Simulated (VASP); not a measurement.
Level of theory: PBE GGA, VASP's PBE PAW potentials (set 64) (plane waves; VASP).

Input for VASP

INCAR:
```
SYSTEM = Fe
PREC = Accurate
ENCUT = 400
EDIFF = 1E-6
NELM = 100
ALGO = Normal
LREAL = .FALSE.
LASPH = .TRUE.
ISMEAR = 1
SIGMA = 0.1
GGA = PE
LMAXMIX = 4
ISPIN = 2
MAGMOM = 2.5
LORBIT = 10
LWAVE = .FALSE.
LCHARG = .FALSE.
ISIF = 2
AMIX = 0.1
BMIX = 3.0
IMIX = 1
```

File POSCAR:
```
Fe
1.0
 -1.4206770000   1.4008470000   1.4736410000
  1.4206770000  -1.4008470000   1.4736410000
  1.4206770000   1.4008470000  -1.4736410000
Fe
1
Direct
  0.0000000000   0.0000000000   0.0000000000
```

File KPOINTS:
```
K-points
0
Gamma
  16 16 16
```

POTCAR, in this order: Fe (PBE.64 set). Program: vasp_std.

Problem. What does the run give for the energy per atom (σ→0), cell moment, pressure, band gap (on the k-mesh)?

Solution. 
The energy per atom (σ→0) is -8.228 eV/atom and the cell moment comes out as 2.27 μB. The band gap (on the k-mesh) is none (metal, semimetal or under 0.01 eV) and the pressure comes out as -5.39 GPa.

File OSZICAR:
```
...
DAV:  55    -0.822826316850E+01    0.26346E-05   -0.17978E-06 12697   0.111E-02    0.867E-02
DAV:  56    -0.822826096749E+01    0.22010E-05   -0.15002E-06 12202   0.101E-02    0.797E-02
DAV:  57    -0.822825913334E+01    0.18341E-05   -0.12502E-06 11817   0.906E-03    0.733E-02
DAV:  58    -0.822825760774E+01    0.15256E-05   -0.10434E-06 11579   0.815E-03    0.674E-02
DAV:  59    -0.822825634114E+01    0.12666E-05   -0.86796E-07 11455   0.736E-03    0.620E-02
DAV:  60    -0.822825529204E+01    0.10491E-05   -0.71954E-07 11344   0.668E-03    0.570E-02
DAV:  61    -0.822825442299E+01    0.86905E-06   -0.59994E-07 11315   0.609E-03
   1 F= -.82282544E+01 E0= -.82282901E+01  d E =0.107087E-03  mag=     2.2656
```

The crystal is ferromagnetic bcc Fe, strained to a body-centred orthorhombic cell (Immm). The cell was not relaxed at this level. The run is one of a series of settings (AMIX = 0.1, BMIX = 3.0, IMIX = 1 against the base run), some of them coarse on purpose.
